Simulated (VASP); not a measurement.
# Ca3La (Pm-3m) in VASP: notebook, part 2 of 2

VASP 6.6.1. Earlier steps stand in the parts before.

## Step 3: Single point, PBEsol

INCAR

```
SYSTEM = Ca3La
ALGO = Normal
EDIFF = 1E-6
ENCUT = 520
GGA = PS
ISIF = 2
ISMEAR = 1
LASPH = .TRUE.
LCHARG = .FALSE.
LREAL = .FALSE.
LWAVE = .FALSE.
NBANDS = 28
NELM = 100
PREC = Accurate
SIGMA = 0.05
```

KPOINTS

```
k-points
0
G
  3 3 3
  0 0 0
```

POSCAR

```
Ca3La
1.0
    5.3930472368      0.0000000000      0.0000000000
    0.0000000000      5.3930472368      0.0000000000
    0.0000000000      0.0000000000      5.3930472368
La Ca
1 3
Direct
    0.0000000000      0.0000000000      0.0000000000
    0.0000000000      0.5000000000      0.5000000000
    0.5000000000      0.0000000000      0.5000000000
    0.5000000000      0.5000000000      0.0000000000
```

Potentials or basis: VASP PAW PBE potentials, release 64 (La, Ca_sv).

Launch:

```sh
> cat potpaw_PBE.64/La/POTCAR potpaw_PBE.64/Ca_sv/POTCAR > POTCAR
> mpirun -np 1 vasp_std > vasp.out
```

OUTCAR:

```text
SYSTEM = Ca3La
   EDIFF = 1E-6
   ENCUT = 520
   GGA = PS
   ISIF = 2
   ISMEAR = 1
   LASPH = .TRUE.
   LREAL = .FALSE.
   NELM = 100
   PREC = Accurate

 ion  position               nearest neighbor table
   1  0.000  0.000  0.000-
   2  0.000  0.500  0.500-
   3  0.500  0.000  0.500-
   4  0.500  0.500  0.000-

  LATTYP: Found a simple cubic cell.
 ALAT       =     5.3930472368

  Lattice vectors:

 A1 = (   5.3930472368,   0.0000000000,   0.0000000000)
 A2 = (   0.0000000000,   5.3930472368,   0.0000000000)
 A3 = (   0.0000000000,   0.0000000000,   5.3930472368)

Analysis of symmetry for initial positions (statically):
=====================================================================
 Subroutine PRICEL returns:
 Original cell was already a primitive cell.

 Routine SETGRP: Setting up the symmetry group for a
 simple cubic supercell.

 Subroutine GETGRP returns: Found 48 space group operations
 (whereof 48 operations were pure point group operations)
 out of a pool of 48 trial point group operations.

The static configuration has the point symmetry O_h .

Analysis of symmetry for dynamics (positions and initial velocities):
=====================================================================
 Subroutine PRICEL returns:
 Original cell was already a primitive cell.

 Routine SETGRP: Setting up the symmetry group for a
 simple cubic supercell.

 Subroutine GETGRP returns: Found 48 space group operations
 (whereof 48 operations were pure point group operations)
 out of a pool of 48 trial point group operations.

The dynamic configuration has the point symmetry O_h .

 Subroutine INISYM returns: Found 48 space group operations
 (whereof 48 operations are pure point group operations),
 and found     1 'primitive' translations

----------------------------------------------------------------------------------------

                                     Primitive cell

  volume of cell :     156.8566

  direct lattice vectors                    reciprocal lattice vectors
     5.393047237  0.000000000  0.000000000     0.185423928  0.000000000  0.000000000
     0.000000000  5.393047237  0.000000000     0.000000000  0.185423928  0.000000000
     0.000000000  0.000000000  5.393047237     0.000000000  0.000000000  0.185423928

  length of vectors
     5.393047237  5.393047237  5.393047237     0.185423928  0.185423928  0.185423928

  position of ions in fractional coordinates (direct lattice)
     0.000000000  0.000000000  0.000000000
     0.000000000  0.500000000  0.500000000
     0.500000000  0.000000000  0.500000000
     0.500000000  0.500000000  0.000000000

  ion indices of the primitive-cell ions
   primitive index   ion index
                 1           1
                 2           2
                 3           3
                 4           4

----------------------------------------------------------------------------------------

 KPOINTS: k-points

Automatic generation of k-mesh.
 Grid dimensions read from file:
 generate k-points for:    3    3    3

 Generating k-lattice:

  Cartesian coordinates                     Fractional coordinates (reciprocal lattice)
     0.061807976  0.000000000  0.000000000     0.333333333  0.000000000  0.000000000
     0.000000000  0.061807976  0.000000000     0.000000000  0.333333333  0.000000000
     0.000000000  0.000000000  0.061807976     0.000000000  0.000000000  0.333333333

  Length of vectors
     0.061807976  0.061807976  0.061807976

  Shift w.r.t. Gamma in fractional coordinates (k-lattice)
     0.000000000  0.000000000  0.000000000

 Subroutine IBZKPT returns following result:
 ===========================================

 Found      4 irreducible k-points:

 Following reciprocal coordinates:
            Coordinates               Weight
  0.000000  0.000000  0.000000      1.000000
  0.333333  0.000000  0.000000      6.000000
  0.333333  0.333333  0.000000     12.000000
  0.333333  0.333333  0.333333      8.000000
   k-points           NKPTS =      4   k-points in BZ     NKDIM =      4   number of bands    NBANDS=     28
   number of dos      NEDOS =    301   number of ions     NIONS =      4
   total plane-waves  NPLWV =  64000
   dimension x,y,z NGX =    40 NGY =   40 NGZ =   40
   dimension x,y,z NGXF=    80 NGYF=   80 NGZF=   80
   ions per type =               1   3
   NGX,Y,Z   is equivalent  to a cutoff of  12.33, 12.33, 12.33 a.u.
   NGXF,Y,Z  is equivalent  to a cutoff of  24.66, 24.66, 24.66 a.u.
 SYSTEM =  Ca3La
   PREC   = accura    normal or accurate (medium, high low for compatibility)
   ISTART =      0    job   : 0-new  1-cont  2-samecut
   ICHARG =      2    charge: 1-file 2-atom 10-const
   ISPIN  =      1    spin polarized calculation?
   LNONCOLLINEAR =      F non collinear calculations
   LSORBIT =      F    spin-orbit coupling
   LASPH  =      T    aspherical Exc in radial PAW
   ENCUT  =  520.0 eV  38.22 Ry    6.18 a.u.  10.03 10.03 10.03*2*pi/ulx,y,z
   NELM   =    100;   NELMIN=  2; NELMDL= -5     # of ELM steps
   EDIFF  = 0.1E-05   stopping-criterion for ELM
   LREAL  =      F    real-space projection
[... 7 lines left out ...]
   TEBEG  =    0.0;   TEEND  =   0.0 temperature during run
   PSTRESS=    0.0 pullay stress
   NELECT =      41.0000    total number of electrons
   NUPDOWN=      -1.0000    fix difference up-down
   EMIN   =  10.00;   EMAX   =-10.00  energy-range for DOS
   EFERMI =   0.00;   METHOD = LEGACY
   ISMEAR =     1;   SIGMA  =   0.05  broadening in eV -4-tet -1-fermi 0-gaus
   EFERMI_NEDOS =   21; number of points for ismear=-14 and -15
   IALGO  =     38    algorithm
   IMIX   =      4    mixing-type and parameters
     AMIX     =   0.40;   BMIX     =  1.00
     AMIX_MAG =   1.60;   BMIX_MAG =  1.00
  volume/ion in A,a.u.               =      39.21       264.63
  Fermi-wavevector in a.u.,A,eV,Ry     =   1.046731  1.978035 14.907175  1.095646
  Thomas-Fermi vector in A             =   2.181582
   LORBIT       =      0    0 simple, 1 ext, 2 COOP (PROOUT), +10 PAW based schemes
   GGA     = PS    functional components
   LHFCALC =     F    Hartree Fock is set to
   AEXX    =    0.0000 exact exchange contribution
   IVDW    =     0    specifies the selected vdW correction
   LEPSILON=     F    determine dielectric tensor
   LRPA    =     F    only Hartree local field effects (RPA)
 non-spin polarized calculation
 Methfessel and Paxton  Order N= 1 SIGMA  =   0.05
  energy-cutoff  :      520.00
  volume of cell :      156.86
 maximum number of plane-waves:      4220
   NGX = 21   NGY = 21   NGZ = 21

 number of electron      41.0000000 magnetization

 Free energy of the ion-electron system (eV)
  ---------------------------------------------------
  ext. energy  EPLUGINS =         0.00000000
  ---------------------------------------------------
  free energy    TOTEN  =       -11.13944974 eV

  energy without entropy =      -11.13816395  energy(sigma->0) =      -11.13902114

 E-fermi :   3.5232     XC(G=0):  -8.4119

 val. band max:        3.4998963557   @ k =   0.3333   0.0000   0.0000
 cond. band min:       3.5618947363   @ k =   0.3333   0.3333   0.3333
 fundamental gap:      0.0619983806
 Fermi energy:         3.5232126007

 k-point     1 :       0.0000    0.0000    0.0000
  band No.  band energies     occupation
      1     -37.9581      2.00000
      2     -37.9381      2.00000
      3     -37.9381      2.00000
      4     -29.8883      2.00000
      5     -19.1048      2.00000
      6     -19.1048      2.00000
[... 20 lines left out ...]
     27       4.6901      0.00000
     28       4.7049      0.00000

 k-point     2 :       0.3333    0.0000    0.0000
  band No.  band energies     occupation
      1     -37.9538      2.00000
      2     -37.9423      2.00000
      3     -37.9380      2.00000
      4     -29.8882      2.00000
      5     -19.0878      2.00000
      6     -19.0878      2.00000
[... 20 lines left out ...]
     27       4.5893      0.00000
     28       4.6480      0.00000

 k-point     3 :       0.3333    0.3333    0.0000
  band No.  band energies     occupation
      1     -37.9503      2.00000
      2     -37.9430      2.00000
      3     -37.9407      2.00000
      4     -29.8880      2.00000
      5     -19.0964      2.00000
      6     -19.0685      2.00000
[... 20 lines left out ...]
     27       4.6450      0.00000
     28       4.6798      0.00000

 k-point     4 :       0.3333    0.3333    0.3333
  band No.  band energies     occupation
      1     -37.9480      2.00000
      2     -37.9430      2.00000
      3     -37.9430      2.00000
      4     -29.8876      2.00000
      5     -19.1268      2.00000
      6     -19.0760      2.00000
[... 20 lines left out ...]
     27       4.6951      0.00000
     28       4.7199      0.00000

------------------------ aborting loop because EDIFF is reached ----------------------------------------

  FORCE on cell =-STRESS in cart. coord.  units (eV):
  Direction    XX          YY          ZZ          XY          YZ          ZX
  --------------------------------------------------------------------------------------
  -------------------------------------------------------------------------------------
  Total       -0.0514051     -0.0514051     -0.0514051      0.0000000     -0.0000000     -0.0000000
  in kB       -0.5250661     -0.5250661     -0.5250661      0.0000000     -0.0000000     -0.0000000
  external PRESSURE =      -0.5250661 kB  Pullay stress =       0.0000000 kB

 VOLUME and BASIS-vectors are now :
 -----------------------------------------------------------------------------
  energy-cutoff  :      520.00
  volume of cell :      156.86
      direct lattice vectors                 reciprocal lattice vectors
     5.393047237  0.000000000  0.000000000     0.185423928  0.000000000  0.000000000
     0.000000000  5.393047237  0.000000000     0.000000000  0.185423928  0.000000000
     0.000000000  0.000000000  5.393047237     0.000000000  0.000000000  0.185423928

 POSITION                                       TOTAL-FORCE (eV/Angst)
 -----------------------------------------------------------------------------------
      0.00000      0.00000      0.00000         0.000000      0.000000      0.000000
      0.00000      2.69652      2.69652         0.000000      0.000000      0.000000
      2.69652      0.00000      2.69652         0.000000      0.000000      0.000000
      2.69652      2.69652      0.00000         0.000000      0.000000      0.000000
 -----------------------------------------------------------------------------------
    total drift:                                0.000000      0.000000     -0.000000

  FREE ENERGIE OF THE ION-ELECTRON SYSTEM (eV)
  ---------------------------------------------------
  free  energy   TOTEN  =       -11.1394497419 eV

  energy  without entropy=      -11.1381639485  energy(sigma->0) =      -11.13902114
```

OSZICAR:

```text
N       E                     dE             d eps       ncg     rms          rms(c)
DAV:   1     0.552100024117E+03    0.55210E+03   -0.16653E+04   224   0.158E+03
DAV:   2     0.428148449564E+02   -0.50929E+03   -0.49400E+03   280   0.398E+02
DAV:   3    -0.379816829916E+01   -0.46613E+02   -0.45382E+02   356   0.140E+02
DAV:   4    -0.105364574836E+02   -0.67383E+01   -0.66389E+01   408   0.402E+01
DAV:   5    -0.112210976007E+02   -0.68464E+00   -0.66856E+00   432   0.982E+00    0.468E+00
DAV:   6    -0.111583314753E+02    0.62766E-01   -0.74444E-01   352   0.390E+00    0.242E+00
DAV:   7    -0.111413794254E+02    0.16952E-01   -0.10404E-01   424   0.231E+00    0.779E-01
DAV:   8    -0.111392284459E+02    0.21510E-02   -0.10137E-02   360   0.663E-01    0.115E-01
DAV:   9    -0.111393758661E+02   -0.14742E-03   -0.20800E-03   376   0.291E-01    0.673E-02
DAV:  10    -0.111394023778E+02   -0.26512E-04   -0.23157E-04   392   0.901E-02    0.499E-02
DAV:  11    -0.111394492531E+02   -0.46875E-04   -0.29902E-04   344   0.971E-02    0.203E-02
DAV:  12    -0.111394498181E+02   -0.56494E-06   -0.26829E-05   336   0.301E-02    0.102E-02
DAV:  13    -0.111394497419E+02    0.76189E-07   -0.65033E-06   288   0.170E-02
   1 F= -.11139450E+02 E0= -.11139021E+02  d E =-.128579E-02
```

Run time: 34 s. Hardware: 1 thread of AMD EPYC 7R13, shared host; peak memory 0.21 GiB.

Results:

```yaml
Free_energy: -11.1394 eV
Pressure: -0.1 GPa
Band_gap_on_the_k_mesh: zero (an odd number of electrons rules out a gap without spin polarisation)
```

Levels at points of the mesh, in eV from the Fermi level:
```
           k point  band 17  band 18  band 19  band 20  band 21  band 22  band 23  band 24  band 25  band 26
(0.00, 0.00, 0.00)    -4.05    -1.27    -1.27    -0.37    -0.11    -0.11    -0.11     0.99     0.99     0.99
```

Caveat: the k points lie up to 0.39 Å⁻¹ apart, too coarse for converged energies and pressures of a metal; the PAW data sets were made with another functional, which shifts forces and pressure a little; spin-orbit coupling is left out, which moves the levels of the heavy elements.

## Step 4: Single point, PBEsol

This run uses another cell than the first one, of 39.80 Å³/atom.

INCAR

```
SYSTEM = Ca3La
PREC = Accurate
ENCUT = 520
EDIFF = 1E-7
ISMEAR = 1
SIGMA = 0.05
LREAL = .FALSE.
LASPH = .TRUE.
NELM = 80
ALGO = Normal
ISIF = 2
LWAVE = .FALSE.
LCHARG = .TRUE.
GGA = PS
LELF = .TRUE.
LVHAR = .TRUE.
NBANDS = 28
```

KPOINTS

```
Automatic mesh
0
G
  3 3 3
  0 0 0
```

POSCAR

```
Ca3La
1.0
    5.4198787592      0.0000000000      0.0000000000
    0.0000000000      5.4198787592      0.0000000000
    0.0000000000      0.0000000000      5.4198787592
La Ca
1 3
Direct
    0.0000000000      0.0000000000      0.0000000000
    0.0000000000      0.5000000000      0.5000000000
    0.5000000000      0.0000000000      0.5000000000
    0.5000000000      0.5000000000      0.0000000000
```

Potentials or basis: VASP PAW PBE potentials, release 64 (La, Ca_sv).

Launch:

```sh
> cat potpaw_PBE.64/La/POTCAR potpaw_PBE.64/Ca_sv/POTCAR > POTCAR
> mpirun -np 1 vasp_std > vasp.out
```

OUTCAR:

```text
SYSTEM = Ca3La
   PREC = Accurate
   ENCUT = 520
   EDIFF = 1E-7
   ISMEAR = 1
   LREAL = .FALSE.
   LASPH = .TRUE.
   NELM = 80
   ISIF = 2
   GGA = PS

 ion  position               nearest neighbor table
   1  0.000  0.000  0.000-
   2  0.000  0.500  0.500-
   3  0.500  0.000  0.500-
   4  0.500  0.500  0.000-

  LATTYP: Found a simple cubic cell.
 ALAT       =     5.4198787592

  Lattice vectors:

 A1 = (   5.4198787592,   0.0000000000,   0.0000000000)
 A2 = (   0.0000000000,   5.4198787592,   0.0000000000)
 A3 = (   0.0000000000,   0.0000000000,   5.4198787592)

Analysis of symmetry for initial positions (statically):
=====================================================================
 Subroutine PRICEL returns:
 Original cell was already a primitive cell.

 Routine SETGRP: Setting up the symmetry group for a
 simple cubic supercell.

 Subroutine GETGRP returns: Found 48 space group operations
 (whereof 48 operations were pure point group operations)
[... 143 lines left out ...]
  free energy    TOTEN  =       -11.13714201 eV

  energy without entropy =      -11.13374605  energy(sigma->0) =      -11.13601002

 E-fermi :   3.4411     XC(G=0):  -8.3604

 val. band max:        3.4219162365   @ k =   0.3333   0.0000   0.0000
 cond. band min:       3.4745023511   @ k =   0.3333   0.3333   0.3333
 fundamental gap:      0.0525861146
 Fermi energy:         3.4410771954

 k-point     1 :       0.0000    0.0000    0.0000
  band No.  band energies     occupation
      1     -38.0735      2.00000
      2     -38.0548      2.00000
      3     -38.0548      2.00000
      4     -30.0024      2.00000
      5     -19.2147      2.00000
      6     -19.2147      2.00000
[... 113 lines left out ...]
     27       4.5843      0.00000
     28       4.6021      0.00000

------------------------ aborting loop because EDIFF is reached ----------------------------------------

  FORCE on cell =-STRESS in cart. coord.  units (eV):
  Direction    XX          YY          ZZ          XY          YZ          ZX
  --------------------------------------------------------------------------------------
  -------------------------------------------------------------------------------------
  Total       -0.3287333     -0.3287333     -0.3287333     -0.0000000     -0.0000000      0.0000000
  in kB       -3.3081528     -3.3081528     -3.3081528     -0.0000000     -0.0000000      0.0000000
  external PRESSURE =      -3.3081528 kB  Pullay stress =       0.0000000 kB

 VOLUME and BASIS-vectors are now :
 -----------------------------------------------------------------------------
  energy-cutoff  :      520.00
  volume of cell :      159.21
      direct lattice vectors                 reciprocal lattice vectors
     5.419878759  0.000000000  0.000000000     0.184505972  0.000000000  0.000000000
     0.000000000  5.419878759  0.000000000     0.000000000  0.184505972  0.000000000
     0.000000000  0.000000000  5.419878759     0.000000000  0.000000000  0.184505972

 POSITION                                       TOTAL-FORCE (eV/Angst)
 -----------------------------------------------------------------------------------
      0.00000      0.00000      0.00000         0.000000      0.000000      0.000000
      0.00000      2.70994      2.70994         0.000000      0.000000      0.000000
      2.70994      0.00000      2.70994         0.000000      0.000000      0.000000
      2.70994      2.70994      0.00000         0.000000      0.000000      0.000000
 -----------------------------------------------------------------------------------
    total drift:                                0.000000      0.000000     -0.000000

  FREE ENERGIE OF THE ION-ELECTRON SYSTEM (eV)
  ---------------------------------------------------
  free  energy   TOTEN  =       -11.1371420063 eV

  energy  without entropy=      -11.1337460464  energy(sigma->0) =      -11.13601002
```

It took 59 s on 1 thread of AMD EPYC 7R13, shared host; peak memory 0.22 GiB.

Results:

| Item | Value |
| --- | --- |
| Free energy | -11.1371 eV |
| Pressure | -0.3 GPa |
| Band gap on the k mesh | zero (an odd number of electrons rules out a gap without spin polarisation) |

Levels at points of the mesh, in eV from the Fermi level:
| k point | band 17 | band 18 | band 19 | band 20 | band 21 | band 22 | band 23 | band 24 | band 25 | band 26 |
| --- | --- | --- | --- | --- | --- | --- | --- | --- | --- | --- |
| (0.00, 0.00, 0.00) | -4.03 | -1.24 | -1.24 | -0.35 | -0.10 | -0.10 | -0.10 | 0.96 | 0.96 | 0.96 |

Caveat: the k points lie up to 0.39 Å⁻¹ apart, too coarse for converged energies and pressures of a metal; the PAW data sets were made with another functional, which shifts forces and pressure a little; spin-orbit coupling is left out, which moves the levels of the heavy elements.

The gap in the log of VASP goes by the Fermi energy; the results here count the filled bands.